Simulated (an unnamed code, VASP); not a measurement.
# MoSe2: VASP beside the unnamed code, part 2 of 2

One calculation is typed for both programs; each brings its own data sets. How far apart do they land? The cell is generated by rule, not measured, and may not be a known phase. Of the first pair: The structure shown is the start of the unnamed-code relaxation below; VASP solves that cell, so the two are compared at the walk's first step.

VASP 6.6.1 and the unnamed code.

So far: The structure; the unnamed code: relaxation, PBE with D3(BJ); VASP: single point, PBE with D3(BJ), start cell, pair 1.

**3. VASP: single point, PBE with D3(BJ), start cell, pair 1 (continued)**

Level of this step: PBE with D3(BJ), no spin polarisation; plane waves and PAW (Se, Mo_sv); invented cell (VASP).

Numbers of over 12 decimals in the logs are rounded to 6 here.

OUTCAR, selected parts (step 3):

```text
ion  position               nearest neighbor table
   1  0.333  0.667  0.000-   7 2.53   7 2.53   7 2.53
   2  0.333  0.667  0.172-   7 2.53   7 2.53   7 2.53
   3  0.000  0.000  0.333-   8 2.53   8 2.53   8 2.53
   4  0.000  0.000  0.505-   8 2.53   8 2.53   8 2.53
   5  0.667  0.333  0.667-   9 2.53   9 2.53   9 2.53
   6  0.667  0.333  0.839-   9 2.53   9 2.53   9 2.53
   7  0.000  0.000  0.086-   1 2.53   1 2.53   2 2.53   2 2.53   1 2.53   2 2.53
   8  0.667  0.333  0.419-   3 2.53   3 2.53   4 2.53   4 2.53   3 2.53   4 2.53
   9  0.333  0.667  0.753-   5 2.53   6 2.53   5 2.53   6 2.53   5 2.53   6 2.53

  LATTYP: Found a hexagonal cell.
 ALAT       =     3.3000000000
 C/A-ratio  =     5.8787878788

 Subroutine GETGRP returns: Found  6 space group operations
 (whereof  6 operations were pure point group operations)

The static configuration has the point symmetry C_3v.

 Found     20 irreducible k-points:

   k-points           NKPTS =     20   k-points in BZ     NKDIM =     20   number of bands    NBANDS=     48

   dimension x,y,z NGX =    24 NGY =   24 NGZ =  128
   dimension x,y,z NGXF=    48 NGYF=   48 NGZF=  256

   ENCUT  =  400.0 eV  29.40 Ry    5.42 a.u.   5.38  5.38 31.64*2*pi/ulx,y,z

   NELECT =      78.0000    total number of electrons

 k-points in reciprocal lattice and weights: Automatic mesh
   0.00000000  0.00000000  0.00000000       0.008
   0.12500000 -0.00000000  0.00000000       0.047
   0.25000000 -0.00000000  0.00000000       0.047
   0.37500000 -0.00000000  0.00000000       0.047
   0.50000000 -0.00000000  0.00000000       0.023
   0.12500000  0.12500000  0.00000000       0.047
   0.25000000  0.12500000  0.00000000       0.094
   0.37500000  0.12500000  0.00000000       0.094
   0.25000000  0.25000000  0.00000000       0.047
[...]
0.25000000  0.25000000  0.50000000       0.047
   0.37500000  0.25000000  0.50000000       0.047

 average (electrostatic) potential at core
       1 -52.1286       2 -52.1314       3 -52.1286       4 -52.1315       5 -52.1287
       6 -52.1315       7 -75.5834       8 -75.5835       9 -75.5835

 E-fermi :   6.8405

 k-point     1 :       0.0000    0.0000    0.0000
  band No.  band energies     occupation
    ...
     35       4.8459      2.00000
     36       5.2693      2.00000
     37       5.5863      2.00000
     38       6.2971      2.00000
     39       6.2972      2.00000
     40       8.7693      0.00000
     41       8.7695      0.00000
     42       8.8499      0.00000
     43       8.8499      0.00000
     44       8.8501      0.00000
    ...

 k-point     2 :       0.1250   -0.0000    0.0000
  band No.  band energies     occupation
    ...
     35       4.8618      2.00000
     36       5.2942      2.00000
     37       5.7341      2.00000
     38       5.9891      2.00000
     39       5.9954      2.00000
     40       8.2609      0.00000
     41       8.3631      0.00000
     42       8.3740      0.00000
     43       8.5477      0.00000
     44       8.5923      0.00000
    ...

 k-point     3 :       0.2500   -0.0000    0.0000
  band No.  band energies     occupation
    ...
     35       4.6120      2.00000
     36       5.0212      2.00000
     37       5.1596      2.00000
     38       5.2157      2.00000
     39       5.2630      2.00000
     40       7.5076      0.00000
     41       7.9827      0.00000
     42       8.0384      0.00000
     43       8.1062      0.00000
     44       8.2712      0.00000
    ...

 Edisp (eV)   -4.18512

  Total      -1.80114    -1.80114    -1.47705     0.00000     0.00000     0.00000
  in kB     -15.77244   -15.77244   -12.93436     0.00000     0.00000     0.00000
  external pressure =      -14.83 kB  Pullay stress =        0.00 kB

  energy-cutoff  :      400.00
  volume of cell :      182.96
      direct lattice vectors                 reciprocal lattice vectors
     3.300000000  0.000000000  0.000000000     0.303030303  0.174954617  0.000000000
    -1.650000000  2.857884000  0.000000000     0.000000000  0.349909234  0.000000000
     0.000000000  0.000000000 19.400000000     0.000000000  0.000000000  0.051546392

 POSITION                                       TOTAL-FORCE (eV/Angst)
 -----------------------------------------------------------------------------------
     -0.00000      1.90526      0.00000        -0.000000      0.000000     -0.005157
     -0.00000      1.90526      3.34000         0.000000      0.000000      0.026096
      0.00000      0.00000      6.46667        -0.000000      0.000000     -0.005157
      0.00000      0.00000      9.80667         0.000000     -0.000000      0.026096
      1.65000      0.95263     12.93333        -0.000000      0.000000     -0.005157
      1.65000      0.95263     16.27333         0.000000      0.000000      0.026096
      0.00000      0.00000      1.67000        -0.000000     -0.000000     -0.020939
      1.65000      0.95263      8.13667        -0.000000     -0.000000     -0.020939
     -0.00000      1.90526     14.60333        -0.000000      0.000000     -0.020939
 -----------------------------------------------------------------------------------
    total drift:                                0.000000      0.000006      0.000091

  FREE ENERGIE OF THE ION-ELECTRON SYSTEM (eV)
  ---------------------------------------------------
  free  energy   TOTEN  =       -63.9921314080 eV

  energy  without entropy=      -63.9921314080  energy(sigma->0) =      -63.99213141

 total charge
# of ion       s       p       d       tot
------------------------------------------
    1        1.480   2.326   0.064   3.870
    2        1.480   2.326   0.063   3.870
    3        1.480   2.326   0.064   3.870
    4        1.480   2.326   0.063   3.870
    5        1.480   2.326   0.064   3.870
    6        1.480   2.326   0.063   3.870
    7        2.272   6.184   3.941  12.397
    8        2.272   6.184   3.941  12.397
    9        2.272   6.184   3.941  12.397
--------------------------------------------------
tot         15.698  32.508  12.205  60.410

[... 3 further parts left out ...]
```

This run has no spin polarisation, so a moment on Mo, if there is one, isn't seen.

**4. Side by side**

Known differences besides the potentials themselves: fixed occupations in the unnamed code, narrow Gaussian smearing in VASP; the data sets hold 138 valence electrons in the unnamed code (on its default PAW (the set named soft_2) files) and 78 in VASP; the cutoff is 420 eV in the unnamed code and 400 eV in VASP. Total energies have different zeros and are not compared.

The largest component of a force difference here is 38 meV/Å.

**5. The unnamed code: relaxation, PBE with D3(BJ)**

This run makes the geometry at which the two programs are then compared. The cell compared in this pair holds 178.52 Å³, against 182.96 Å³ for the pair before.

The structure compared here is the end of the unnamed-code relaxation.

This is the run of step 2 again, met here at its other cell.

**6. VASP: single point, PBE with D3(BJ), cell relaxed in part, pair 2**

The same cell, functional and mesh now go to VASP, with its own data sets.

INCAR

```
SYSTEM = MoSe2
PREC = Accurate
ENCUT = 500
EDIFF = 1E-06
NELM = 120
ISMEAR = 0
SIGMA = 0.01
LREAL = .FALSE.
ALGO = Normal
GGA = PE
IVDW = 12
NBANDS = 48
LASPH = .TRUE.
LORBIT = 11
LWAVE = .FALSE.
LCHARG = .FALSE.
ISIF = 2
GGA_COMPAT = .FALSE.
EFERMI = MIDGAP
KPAR = 2
```

POSCAR

```
MoSe2
1.0
    3.3000000000      0.0000000000      0.0000000000
   -1.6500000000      2.8578838325      0.0000000000
    0.0000000000      0.0000000000     18.9292676726
Se Mo
6 3
Direct
    0.3333333333      0.6666666667      0.9981618670
    0.3333333333      0.6666666667      0.1740428251
    0.0000000000      0.0000000000      0.3314952004
    0.0000000000      0.0000000000      0.5073761585
    0.6666666667      0.3333333333      0.6648285337
    0.6666666667      0.3333333333      0.8407094918
    0.0000000000      0.0000000000      0.0860427305
    0.6666666667      0.3333333333      0.4193760638
    0.3333333333      0.6666666667      0.7527093972
```

KPOINTS

```
Automatic mesh
0
Gamma
8 8 2
0 0 0
```

Potentials, in the order of the species: Se and Mo_sv (PBE family, release 64).

On the command line:

```bash
$ mpirun -np 2 vasp_std
```

Output:

```text
[... set-up lines as in an earlier step ...]
 entering main loop
       N       E                     dE             d eps       ncg     rms          rms(c)
DAV:   1     0.685049601137E+03    0.68505E+03   -0.42035E+04  2112   0.148E+03
DAV:   2    -0.197346048030E+02   -0.70478E+03   -0.68122E+03  2336   0.377E+02
DAV:   3    -0.615726567447E+02   -0.41838E+02   -0.40858E+02  2384   0.786E+01
DAV:   4    -0.626348374019E+02   -0.10622E+01   -0.10536E+01  2376   0.117E+01
[...]
DAV:  13    -0.597231110444E+02   -0.20167E-04   -0.13257E-04  2544   0.507E-02    0.168E-02
DAV:  14    -0.597231095294E+02    0.15150E-05   -0.12225E-05  2304   0.162E-02    0.402E-03
DAV:  15    -0.597231103047E+02   -0.77527E-06   -0.26028E-06  1920   0.598E-03
   1 F= -.64014735E+02 E0= -.64014735E+02  d E =0.000000E+00
```

Parts of OUTCAR (step 6):

```text
 Edisp (eV)   -4.29162

  Total      -1.00651    -1.00651     0.35520    -0.00000     0.00000     0.00000
  in kB      -9.03305    -9.03305     3.18777    -0.00000     0.00000     0.00000
  external pressure =       -4.96 kB  Pullay stress =        0.00 kB

 POSITION                                       TOTAL-FORCE (eV/Angst)
 -----------------------------------------------------------------------------------
     -0.00000      1.90526     18.89447         0.000000      0.000000     -0.036257
     -0.00000      1.90526      3.29450         0.000000      0.000000      0.036531
      0.00000      0.00000      6.27496         0.000000      0.000000     -0.036257
      0.00000      0.00000      9.60426         0.000000     -0.000000      0.036531
      1.65000      0.95263     12.58472         0.000000      0.000000     -0.036257
      1.65000      0.95263     15.91402         0.000000     -0.000000      0.036531
      0.00000      0.00000      1.62873        -0.000000     -0.000000     -0.000274
      1.65000      0.95263      7.93848        -0.000000     -0.000000     -0.000274
     -0.00000      1.90526     14.24824        -0.000000      0.000000     -0.000274
 -----------------------------------------------------------------------------------
    total drift:                                0.000000     -0.000000      0.000726

  FREE ENERGIE OF THE ION-ELECTRON SYSTEM (eV)
  ---------------------------------------------------
  free  energy   TOTEN  =       -64.0147352214 eV

  energy  without entropy=      -64.0147352214  energy(sigma->0) =      -64.01473522

[... 1 part as in an earlier step ...]

[... 2 further parts left out ...]
[key lines of the parts left out:]
E-fermi :   7.1801
```

The run ends at a pressure of -0.50 GPa, with forces up to 0.037 eV/Å.

**7. Differences**

What differs besides the data sets and the points named for the pairs above, as far as they apply: the data sets hold 138 valence electrons in the unnamed code (on its default PAW (the set named soft_2) files) and 78 in VASP; the cutoff is 420 eV in the unnamed code and 500 eV in VASP; the unnamed code's pressure holds a Pulay correction, VASP's none. Total energies have different zeros and are not compared.

The two programs side by side:

```csv
quantity,unnamed code,VASP,difference
pressure (GPa),-0.76,-0.50,-0.26
gap on the k mesh (eV),0.819,0.815,+0.004
```

The largest component of a force difference here is 36 meV/Å. A gap on the mesh is an upper bound, since the band edges may lie between its points.

**8. Summary of results**

- r.m.s. force difference (single point, PBE with D3(BJ), start cell, pair 1): 18 meV/Å
- r.m.s. force difference (single point, PBE with D3(BJ), cell relaxed in part, pair 2): 17 meV/Å

The r.m.s. force difference is 18 meV/Å (single point, PBE with D3(BJ), start cell, pair 1), beyond the 12 meV/Å picked in this series as the mark of a large difference. The data sets hold unlike numbers of valence electrons (138 in the unnamed code and 78 in VASP), so part of the differences may come from the potentials. What causes the difference of the single point, PBE with D3(BJ), start cell, pair 1 pair stays open here. What causes the difference of the single point, PBE with D3(BJ), cell relaxed in part, pair 2 pair stays open here. How closely two codes agree says nothing of how well the functional describes the real material.

[Lines on the potential files, build, host, timing and source positions are cut from VASP's logs without a mark.]

[Logs are printed without paths, hosts, clocks, repeated set-up lines and the standing remarks that a program may print on its own settings, such as how far it seeks lower states.]

[Hosts, paths, dates, database ids (printed as entryN), source tags and the programs' standing remarks are cut or masked in the printed files.]

[VASP runs that did not converge can be left out without a line of their own.]
